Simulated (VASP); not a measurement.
All values below come from r2SCAN meta-GGA, VASP's PBE PAW potentials (set 64) (plane waves; VASP).

VASP input:

**POSCAR**
```
ZrSe2
1.0
  1.9054924988  -3.3004100563   0.0000000000
  1.9054924988   3.3004100563   0.0000000000
  0.0000000000   0.0000000000   6.3776779460
Zr Se
1 2
Direct
  0.0000000000   0.0000000000   0.0000000000
  0.3333330000   0.6666670000   0.2447381490
  0.6666670000   0.3333330000   0.7552618510
```

### INCAR
```
ISMEAR = 0   ! Gaussian
EDIFF = 1E-6   ! SCF stop (eV)
LREAL = .False.   ! projection in real space or not
LWAVE = .False.
METAGGA = R2SCAN
SIGMA = 0.05
PREC = Accurate
ISIF = 3   ! ions, shape and volume
NSW = 60
NELM = 100
ENCUT = 400
LMIXTAU = .True.
EDIFFG = -0.02   ! ionic stop
IBRION = 2
LMAXMIX = 4
ALGO = Normal   ! blocked Davidson
SYSTEM = ZrSe2
LASPH = .True.   ! aspherical one-centre terms
LCHARG = .False.
```

### KPOINTS
```
Regular mesh
0
Gamma
  6 6 3
0 0 0
```

POTCAR, in this order: Zr_sv Se (PBE.64 set). Program: vasp_std.

Problem. Estimate the energy per atom (σ→0).

Solution. 
```
Quantity                        Result
---------------------  ---------------
energy per atom (σ→0)  -18.700 eV/atom
```

### OSZICAR
```
...
DAV:  15    -0.561008766057E+02   -0.45521E-03   -0.53929E-04   728   0.162E-01    0.903E-03
DAV:  16    -0.561008498300E+02    0.26776E-04   -0.41561E-05   696   0.564E-02    0.878E-03
DAV:  17    -0.561008629860E+02   -0.13156E-04   -0.16075E-05   720   0.294E-02    0.464E-03
DAV:  18    -0.561008654879E+02   -0.25019E-05   -0.10863E-05   568   0.279E-02    0.109E-03
DAV:  19    -0.561008677852E+02   -0.22974E-05   -0.27171E-07   344   0.477E-03    0.621E-04
DAV:  20    -0.561008648787E+02    0.29065E-05   -0.20579E-07   312   0.400E-03    0.514E-04
DAV:  21    -0.561008656959E+02   -0.81725E-06   -0.45562E-08   344   0.156E-03
   1 F= -.56100866E+02 E0= -.56100866E+02  d E =-.561009E+02
```

The compound is ZrSe2 in the 1T layered structure. It was relaxed first, which changed the volume by +6 %. The start is the result of an earlier pass.
